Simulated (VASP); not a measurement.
# Si (a cell with a defect) in VASP: a series of runs

Si (a cell with a defect) is run at these levels: LDA; tasks: relaxation of the atoms, single point.

All numbers are computed with VASP 6.6.1; they aren't measurements. Logs are shortened: lines on timing, memory, paths and dates and some standing lists are left out, and cuts for length are marked.

## 1. The cell of the first run

The cell holds a defect, 63 atoms: a = 10.860 Å, b = 10.860 Å, c = 10.860 Å, α = 90.00°, β = 90.00°, γ = 90.00°.

## 2. Relaxation of the atoms, LDA

INCAR reads:

```
PREC = Accurate
ENCUT = 520
EDIFF = 1E-6
ISMEAR = -1
SIGMA = 0.05
LREAL = Auto
LASPH = T
NELM = 100
ALGO = Normal
ISIF = 2
LWAVE = F
LCHARG = F
GGA = CA
IBRION = 2
NSW = 80
EDIFFG = -0.03
NCORE = 4
```

KPOINTS reads:

```
regular mesh
0
Gamma
  1 1 1
```

POSCAR reads:

```
Si
1.0
   10.8600000000      0.0000000000      0.0000000000
    0.0000000000     10.8600000000      0.0000000000
    0.0000000000      0.0000000000     10.8600000000
Si
63
Direct
    0.5000000000      0.0000000000      0.0000000000
    0.6250000000      0.1250000000      0.1250000000
    0.7500000000      0.2500000000      0.0000000000
    0.8750000000      0.3750000000      0.1250000000
    0.7500000000      0.0000000000      0.2500000000
    0.8750000000      0.1250000000      0.3750000000
    0.0000000000      0.0000000000      0.0000000000
    0.1250000000      0.1250000000      0.1250000000
    0.2500000000      0.2500000000      0.0000000000
    0.3750000000      0.3750000000      0.1250000000
    0.5000000000      0.5000000000      0.0000000000
    0.6250000000      0.6250000000      0.1250000000
    0.7500000000      0.7500000000      0.0000000000
    0.8750000000      0.8750000000      0.1250000000
    0.2500000000      0.0000000000      0.2500000000
    0.3750000000      0.1250000000      0.3750000000
    0.5000000000      0.2500000000      0.2500000000
    0.6250000000      0.3750000000      0.3750000000
    0.7500000000      0.5000000000      0.2500000000
    0.7500000000      0.7500000000      0.5000000000
    0.5000000000      0.0000000000      0.5000000000
    0.6250000000      0.1250000000      0.6250000000
    0.7500000000      0.2500000000      0.5000000000
    0.8750000000      0.3750000000      0.6250000000
    0.7500000000      0.0000000000      0.7500000000
    0.8750000000      0.1250000000      0.8750000000
    0.0000000000      0.5000000000      0.0000000000
    0.1250000000      0.6250000000      0.1250000000
    0.2500000000      0.7500000000      0.0000000000
    0.3750000000      0.8750000000      0.1250000000
    0.0000000000      0.2500000000      0.2500000000
    0.1250000000      0.3750000000      0.3750000000
    0.2500000000      0.5000000000      0.2500000000
    0.3750000000      0.6250000000      0.3750000000
    0.5000000000      0.7500000000      0.2500000000
    0.6250000000      0.8750000000      0.3750000000
    0.0000000000      0.0000000000      0.5000000000
    0.1250000000      0.1250000000      0.6250000000
    0.2500000000      0.2500000000      0.5000000000
    0.3750000000      0.3750000000      0.6250000000
    0.5000000000      0.5000000000      0.5000000000
    0.6250000000      0.6250000000      0.6250000000
    0.8750000000      0.8750000000      0.6250000000
    0.2500000000      0.0000000000      0.7500000000
    0.3750000000      0.1250000000      0.8750000000
    0.5000000000      0.2500000000      0.7500000000
    0.6250000000      0.3750000000      0.8750000000
    0.7500000000      0.5000000000      0.7500000000
    0.8750000000      0.6250000000      0.8750000000
    0.0000000000      0.7500000000      0.2500000000
    0.1250000000      0.8750000000      0.3750000000
    0.0000000000      0.5000000000      0.5000000000
    0.1250000000      0.6250000000      0.6250000000
    0.2500000000      0.7500000000      0.5000000000
    0.3750000000      0.8750000000      0.6250000000
    0.0000000000      0.2500000000      0.7500000000
    0.1250000000      0.3750000000      0.8750000000
    0.2500000000      0.5000000000      0.7500000000
    0.3750000000      0.6250000000      0.8750000000
    0.5000000000      0.7500000000      0.7500000000
    0.6250000000      0.8750000000      0.8750000000
    0.0000000000      0.7500000000      0.7500000000
    0.1250000000      0.8750000000      0.8750000000
```

Potentials or basis: VASP PAW LDA potentials, release 64 (Si).

Command:

```sh
$ cat potpaw_LDA.64/Si/POTCAR > POTCAR
$ mpirun -np 4 vasp_gam > vasp.out
```

OUTCAR:

```text
PREC = Accurate
   ENCUT = 520
   EDIFF = 1E-6
   ISMEAR = -1
   LREAL = Auto
   LASPH = T
   NELM = 100
   ISIF = 2
   GGA = CA
   IBRION = 2
   NSW = 80
   EDIFFG = -0.03

 ion  position               nearest neighbor table
   1  0.500  0.000  0.000-   2 2.35  30 2.35  45 2.35  61 2.35
   2  0.625  0.125  0.125-   1 2.35   3 2.35   5 2.35  17 2.35
   3  0.750  0.250  0.000-   2 2.35   4 2.35  26 2.35  47 2.35
   4  0.875  0.375  0.125-   3 2.35  19 2.35  27 2.35  31 2.35
   5  0.750  0.000  0.250-   2 2.35   6 2.35  14 2.35  36 2.35
   6  0.875  0.125  0.375-   5 2.35  23 2.35  31 2.35  37 2.35
[... 10 lines left out ...]
  17  0.500  0.250  0.250-   2 2.35  10 2.35  16 2.35  18 2.35
[... 32 lines left out ...]
  50  0.000  0.750  0.250-  14 2.35  28 2.35  51 2.35
  51  0.125  0.875  0.375-  15 2.35  37 2.35  50 2.35  54 2.35
  52  0.000  0.500  0.500-  24 2.35  32 2.35  53 2.35
  53  0.125  0.625  0.625-  52 2.35  54 2.35  58 2.35  62 2.35
  54  0.250  0.750  0.500-  34 2.35  51 2.35  53 2.35  55 2.35
  55  0.375  0.875  0.625-  21 2.35  44 2.35  54 2.35  60 2.35
  56  0.000  0.250  0.750-  24 2.35  26 2.35  38 2.35  57 2.35
  57  0.125  0.375  0.875-   9 2.35  27 2.35  56 2.35  58 2.35
  58  0.250  0.500  0.750-  40 2.35  53 2.35  57 2.35  59 2.35
  59  0.375  0.625  0.875-  11 2.35  29 2.35  58 2.35  60 2.35
  60  0.500  0.750  0.750-  42 2.35  55 2.35  59 2.35  61 2.35
  61  0.625  0.875  0.875-   1 2.35  13 2.35  25 2.35  60 2.35
  62  0.000  0.750  0.750-  43 2.35  49 2.35  53 2.35  63 2.35
  63  0.125  0.875  0.875-   7 2.35  29 2.35  44 2.35  62 2.35

  LATTYP: Found a simple cubic cell.
 ALAT       =    10.8600000000

  Lattice vectors:

 A1 = (  10.8600000000,   0.0000000000,   0.0000000000)
 A2 = (   0.0000000000,  10.8600000000,   0.0000000000)
 A3 = (   0.0000000000,   0.0000000000,  10.8600000000)

Analysis of symmetry for initial positions (statically):
=====================================================================
 Subroutine PRICEL returns:
 Original cell was already a primitive cell.

 Routine SETGRP: Setting up the symmetry group for a
 simple cubic supercell.

 Subroutine GETGRP returns: Found 24 space group operations
 (whereof  2 operations were pure point group operations)
 out of a pool of 48 trial point group operations.

The static configuration has the point symmetry C_1h.
 The point group associated with its full space group is T_d .

Analysis of symmetry for dynamics (positions and initial velocities):
=====================================================================
 Subroutine PRICEL returns:
 Original cell was already a primitive cell.

 Routine SETGRP: Setting up the symmetry group for a
 simple cubic supercell.

 Subroutine GETGRP returns: Found 24 space group operations
 (whereof  2 operations were pure point group operations)
 out of a pool of 48 trial point group operations.

The dynamic configuration has the point symmetry C_1h.
 The point group associated with its full space group is T_d .

 Subroutine INISYM returns: Found 24 space group operations
 (whereof  2 operations are pure point group operations),
 and found     1 'primitive' translations

----------------------------------------------------------------------------------------

                                     Primitive cell

  volume of cell :    1280.8241

  direct lattice vectors                    reciprocal lattice vectors
    10.860000000  0.000000000  0.000000000     0.092081031  0.000000000  0.000000000
     0.000000000 10.860000000  0.000000000     0.000000000  0.092081031  0.000000000
     0.000000000  0.000000000 10.860000000     0.000000000  0.000000000  0.092081031

  length of vectors
    10.860000000 10.860000000 10.860000000     0.092081031  0.092081031  0.092081031

  position of ions in fractional coordinates (direct lattice)
     0.500000000  0.000000000  0.000000000
     0.625000000  0.125000000  0.125000000
     0.750000000  0.250000000  0.000000000
     0.875000000  0.375000000  0.125000000
     0.750000000  0.000000000  0.250000000
     0.875000000  0.125000000  0.375000000
[... 55 lines left out ...]
     0.000000000  0.750000000  0.750000000
     0.125000000  0.875000000  0.875000000

  ion indices of the primitive-cell ions
   primitive index   ion index
                 1           1
                 2           2
                 3           3
                 4           4
                 5           5
                 6           6
[... 55 lines left out ...]
                62          62
                63          63

----------------------------------------------------------------------------------------

 KPOINTS: regular mesh

Automatic generation of k-mesh.
 Grid dimensions read from file:
 generate k-points for:    1    1    1

 Generating k-lattice:

  Cartesian coordinates                     Fractional coordinates (reciprocal lattice)
     0.092081031  0.000000000  0.000000000     1.000000000  0.000000000  0.000000000
     0.000000000  0.092081031  0.000000000     0.000000000  1.000000000  0.000000000
     0.000000000  0.000000000  0.092081031     0.000000000  0.000000000  1.000000000

  Length of vectors
     0.092081031  0.092081031  0.092081031

  Shift w.r.t. Gamma in fractional coordinates (k-lattice)
     0.000000000  0.000000000  0.000000000

 Subroutine IBZKPT returns following result:
 ===========================================

 Found      1 irreducible k-points:

 Following reciprocal coordinates:
            Coordinates               Weight
  0.000000  0.000000  0.000000      1.000000
   k-points           NKPTS =      1   k-points in BZ     NKDIM =      1   number of bands    NBANDS=    158
   number of dos      NEDOS =    301   number of ions     NIONS =     63
   total plane-waves  NPLWV = 592704
   dimension x,y,z NGX =    84 NGY =   84 NGZ =   84
   dimension x,y,z NGXF=   168 NGYF=  168 NGZF=  168
   ions per type =              63
   NGX,Y,Z   is equivalent  to a cutoff of  12.86, 12.86, 12.86 a.u.
   NGXF,Y,Z  is equivalent  to a cutoff of  25.72, 25.72, 25.72 a.u.
 SYSTEM =  unknown system
   PREC   = accura    normal or accurate (medium, high low for compatibility)
   ISTART =      0    job   : 0-new  1-cont  2-samecut
   ICHARG =      2    charge: 1-file 2-atom 10-const
   ISPIN  =      1    spin polarized calculation?
   LNONCOLLINEAR =      F non collinear calculations
   LSORBIT =      F    spin-orbit coupling
   LASPH  =      T    aspherical Exc in radial PAW
   ENCUT  =  520.0 eV  38.22 Ry    6.18 a.u.  20.19 20.19 20.19*2*pi/ulx,y,z
   NELM   =    100;   NELMIN=  2; NELMDL= -5     # of ELM steps
   EDIFF  = 0.1E-05   stopping-criterion for ELM
   LREAL  =      T    real-space projection
   EDIFFG = -.3E-01   stopping-criterion for IOM
   NSW    =     80    number of steps for IOM
   IBRION =      2    ionic relax: 0-MD 1-quasi-New 2-CG
   NFREE  =      1    steps in history (QN), initial steepest desc. (CG)
   ISIF   =      2    stress and relaxation
   ISYM   =      2    0-nonsym 1-usesym 2-fastsym
   POTIM  = 0.5000    time-step for ionic-motion
   TEBEG  =    0.0;   TEEND  =   0.0 temperature during run
   PSTRESS=    0.0 pullay stress
   NELECT =     252.0000    total number of electrons
   NUPDOWN=      -1.0000    fix difference up-down
   EMIN   =  10.00;   EMAX   =-10.00  energy-range for DOS
   EFERMI =   0.00;   METHOD = LEGACY
   ISMEAR =    -1;   SIGMA  =   0.05  broadening in eV -4-tet -1-fermi 0-gaus
   EFERMI_NEDOS =   21; number of points for ismear=-14 and -15
   IALGO  =     38    algorithm
   IMIX   =      4    mixing-type and parameters
     AMIX     =   0.40;   BMIX     =  1.00
     AMIX_MAG =   1.60;   BMIX_MAG =  1.00
  volume/ion in A,a.u.               =      20.33       137.20
  Fermi-wavevector in a.u.,A,eV,Ry     =   0.952164  1.799329 12.335269  0.906617
  Thomas-Fermi vector in A             =   2.080702
   LORBIT       =      0    0 simple, 1 ext, 2 COOP (PROOUT), +10 PAW based schemes
   GGA     = CA    functional components
   LHFCALC =     F    Hartree Fock is set to
   AEXX    =    0.0000 exact exchange contribution
   IVDW    =     0    specifies the selected vdW correction
   LEPSILON=     F    determine dielectric tensor
   LRPA    =     F    only Hartree local field effects (RPA)
 conjugate gradient relaxation of ions
 non-spin polarized calculation
  energy-cutoff  :      520.00
  volume of cell :     1280.82
 maximum number of plane-waves:     17229
 NGX is ok and might be reduce to    84
   NGX = 41   NGY = 41   NGZ = 41

--------------------------------------- Ionic step        1  -------------------------------------------

 number of electron     251.9999967 magnetization

 Free energy of the ion-electron system (eV)
  ---------------------------------------------------
  ext. energy  EPLUGINS =         0.00000000
  ---------------------------------------------------
  free energy    TOTEN  =      -365.39005094 eV

  energy without entropy =     -365.13361502  energy(sigma->0) =     -365.26183298

------------------------ aborting loop because EDIFF is reached ----------------------------------------

  FORCE on cell =-STRESS in cart. coord.  units (eV):
  Direction    XX          YY          ZZ          XY          YZ          ZX
  --------------------------------------------------------------------------------------
  -------------------------------------------------------------------------------------
  Total       -9.5995365     -9.5995365     -9.5995365     -0.0000000      0.0000000     -0.0000000
  in kB      -12.0080192    -12.0080192    -12.0080192     -0.0000000      0.0000000     -0.0000000
  external PRESSURE =     -12.0080192 kB  Pullay stress =       0.0000000 kB
[... 375 lines left out ...]
--------------------------------------- Ionic step        5  -------------------------------------------

 number of electron     251.9999973 magnetization

 Free energy of the ion-electron system (eV)
  ---------------------------------------------------
  ext. energy  EPLUGINS =         0.00000000
  ---------------------------------------------------
  free energy    TOTEN  =      -365.44442485 eV

  energy without entropy =     -365.17911735  energy(sigma->0) =     -365.31177110

 E-fermi :   6.1521     XC(G=0):  -9.5379

 val. band max:        5.3409326443   @ k =   0.0000   0.0000   0.0000
 cond. band min:       6.2052043026   @ k =   0.0000   0.0000   0.0000
 fundamental gap:      0.8642716584
 Fermi energy:         6.1521385658

 k-point     1 :       0.0000    0.0000    0.0000
  band No.  band energies     occupation
      1      -6.2881      2.00000
      2      -5.2393      2.00000
      3      -5.2393      2.00000
      4      -5.2320      2.00000
      5      -5.2320      2.00000
      6      -5.2320      2.00000
[... 130 lines left out ...]
    137       6.7436      0.00001
    138       6.8411      0.00000
 [bands above 138 left out]

------------------------ aborting loop because EDIFF is reached ----------------------------------------

  FORCE on cell =-STRESS in cart. coord.  units (eV):
  Direction    XX          YY          ZZ          XY          YZ          ZX
  --------------------------------------------------------------------------------------
  -------------------------------------------------------------------------------------
  Total      -10.1815510    -10.1815510    -10.1815510      0.0000000      0.0000000     -0.0000000
  in kB      -12.7360586    -12.7360586    -12.7360586      0.0000000      0.0000000     -0.0000000
  external PRESSURE =     -12.7360586 kB  Pullay stress =       0.0000000 kB
[... 78 lines left out ...]
  FREE ENERGIE OF THE ION-ELECTRON SYSTEM (eV)
  ---------------------------------------------------
  free  energy   TOTEN  =      -365.4444248504 eV

  energy  without entropy=     -365.1791173477  energy(sigma->0) =     -365.31177110

 reached required accuracy - stopping structural energy minimisation
```

Run time: 3.4 min. Hardware: 4 MPI ranks of Intel Xeon Platinum 8259CL at 2.50GHz (Skylake/Cascade Lake), shared host; peak memory 0.31 GiB.

What came out:

| Item | Value |
| --- | --- |
| Free energy | -365.4444 eV |
| Energy gained by relaxing | 0.9 meV/atom |
| Ionic steps | 5 |
| Pressure after relaxing | -1.3 GPa |
| Largest force after relaxing | 0.022 eV/Å |
| Band gap on the k mesh | zero (filled and empty bands touch) |

Forces on the atoms (eV/Å):
```
Si  -0.001  0.001 -0.001
Si   0.002  0.022  0.002
Si   0.015  0.012  0.012
Si   0.009  0.002  0.002
Si  -0.007 -0.009 -0.007
Si   0.000  0.000  0.000
Si  -0.015 -0.012  0.012
Si  -0.002 -0.022  0.002
Si   0.001 -0.001 -0.001
Si   0.022  0.002  0.002
Si   0.012  0.015  0.012
Si   0.002  0.009  0.002
Si  -0.007  0.007  0.009
Si  -0.009 -0.002  0.002
Si  -0.012 -0.012  0.015
Si   0.000  0.000  0.000
Si   0.012  0.012  0.015
Si   0.002  0.002  0.009
Si  -0.007 -0.007 -0.007
Si  -0.007  0.007  0.007
Si   0.012 -0.012 -0.015
Si   0.002 -0.022 -0.002
Si  -0.007  0.009  0.007
Si  -0.009  0.002 -0.002
Si   0.015 -0.012 -0.012
Si   0.000  0.000  0.000
Si   0.007 -0.007  0.009
Si  -0.002 -0.009  0.002
Si  -0.012 -0.015  0.012
Si  -0.022 -0.002  0.002
Si   0.007  0.009 -0.007
Si  -0.002  0.002 -0.009
Si  -0.009 -0.007 -0.007
Si   0.000  0.000  0.000
Si   0.009  0.007 -0.007
Si   0.002 -0.002 -0.009
Si   0.007 -0.009  0.007
Si  -0.002  0.022 -0.002
Si  -0.012  0.012 -0.015
Si  -0.022  0.002 -0.002
Si   0.009 -0.007  0.007
Si   0.002 -0.009 -0.002
Si   0.009 -0.002 -0.002
Si   0.001  0.001  0.001
Si   0.000  0.000  0.000
Si  -0.001 -0.001  0.001
Si   0.002  0.002  0.022
Si  -0.007 -0.007 -0.009
Si   0.000  0.000  0.000
Si   0.007  0.007 -0.007
Si  -0.002 -0.002  0.009
Si   0.007 -0.007  0.007
Si  -0.002  0.009 -0.002
Si  -0.009  0.007  0.007
Si   0.022 -0.002 -0.002
Si  -0.015  0.012 -0.012
Si  -0.002  0.002 -0.022
Si  -0.012  0.015 -0.012
Si   0.000  0.000  0.000
Si   0.012 -0.015 -0.012
Si   0.002 -0.002 -0.022
Si   0.007  0.007 -0.009
Si  -0.002 -0.002  0.022
```

The path:
```tsv
step	energy change (eV)	largest force (eV/Å)	pressure (GPa)
1	0.0000	0.2926	-1.20
2	-0.0472	0.0736	-1.26
3	-0.0491	0.0799	-1.27
4	-0.0538	0.0391	-1.27
5	-0.0544	0.0224	-1.27
```

Final structure:
```cif
data_structure
_symmetry_space_group_name_H-M 'P 1'
_symmetry_Int_Tables_number 1
_cell_length_a 10.8600
_cell_length_b 10.8600
_cell_length_c 10.8600
_cell_angle_alpha 90.000
_cell_angle_beta 90.000
_cell_angle_gamma 90.000
_cell_volume 1280.82
loop_
_atom_site_label
_atom_site_type_symbol
_atom_site_fract_x
_atom_site_fract_y
_atom_site_fract_z
_atom_site_occupancy
Si1 Si 0.49978 0.00022 0.99978 1
Si2 Si 0.62508 0.12480 0.12508 1
Si3 Si 0.74895 0.25019 0.00019 1
Si4 Si 0.87626 0.37604 0.12604 1
Si5 Si 0.75040 0.00043 0.25040 1
Si6 Si 0.87500 0.12500 0.37500 1
Si7 Si 0.00105 0.99981 0.00019 1
Si8 Si 0.12492 0.12520 0.12508 1
Si9 Si 0.25022 0.24978 0.99978 1
Si10 Si 0.37480 0.37508 0.12508 1
Si11 Si 0.50019 0.49895 0.00019 1
Si12 Si 0.62604 0.62626 0.12604 1
Si13 Si 0.75040 0.74960 0.99957 1
Si14 Si 0.87374 0.87396 0.12604 1
Si15 Si 0.24981 0.99981 0.24895 1
Si16 Si 0.37500 0.12500 0.37500 1
Si17 Si 0.50019 0.25019 0.24895 1
Si18 Si 0.62604 0.37604 0.37626 1
Si19 Si 0.74965 0.49965 0.24965 1
Si20 Si 0.74965 0.75035 0.50035 1
Si21 Si 0.50019 0.99981 0.50105 1
Si22 Si 0.62508 0.12520 0.62492 1
Si23 Si 0.75040 0.24957 0.49960 1
Si24 Si 0.87374 0.37604 0.62396 1
Si25 Si 0.74895 0.99981 0.74981 1
Si26 Si 0.87500 0.12500 0.87500 1
Si27 Si 0.99960 0.50040 0.99957 1
Si28 Si 0.12396 0.62374 0.12604 1
Si29 Si 0.24981 0.75105 0.00019 1
Si30 Si 0.37520 0.87492 0.12508 1
Si31 Si 0.99960 0.24957 0.25040 1
Si32 Si 0.12396 0.37604 0.37374 1
Si33 Si 0.25043 0.50040 0.25040 1
Si34 Si 0.37500 0.62500 0.37500 1
Si35 Si 0.49957 0.74960 0.25040 1
Si36 Si 0.62604 0.87396 0.37374 1
Si37 Si 0.99960 0.00043 0.49960 1
Si38 Si 0.12492 0.12480 0.62492 1
Si39 Si 0.24981 0.25019 0.50105 1
Si40 Si 0.37520 0.37508 0.62492 1
Si41 Si 0.49957 0.50040 0.49960 1
Si42 Si 0.62604 0.62374 0.62396 1
Si43 Si 0.87626 0.87396 0.62396 1
Si44 Si 0.25022 0.00022 0.75022 1
Si45 Si 0.37500 0.12500 0.87500 1
Si46 Si 0.49978 0.24978 0.75022 1
Si47 Si 0.62508 0.37508 0.87480 1
Si48 Si 0.75040 0.50040 0.75043 1
Si49 Si 0.87500 0.62500 0.87500 1
Si50 Si 0.00035 0.75035 0.24965 1
Si51 Si 0.12396 0.87396 0.37626 1
Si52 Si 0.00035 0.49965 0.50035 1
Si53 Si 0.12396 0.62626 0.62396 1
Si54 Si 0.25043 0.74960 0.49960 1
Si55 Si 0.37480 0.87492 0.62492 1
Si56 Si 0.00105 0.25019 0.74981 1
Si57 Si 0.12492 0.37508 0.87520 1
Si58 Si 0.24981 0.49895 0.74981 1
Si59 Si 0.37500 0.62500 0.87500 1
Si60 Si 0.50019 0.75105 0.74981 1
Si61 Si 0.62508 0.87492 0.87520 1
Si62 Si 0.99960 0.74960 0.75043 1
Si63 Si 0.12492 0.87492 0.87480 1
```

Caveat: the k points lie up to 0.58 Å⁻¹ apart.

[end of part 1 of 3]

The gap in the log of VASP goes by the Fermi energy; the results here count the filled bands.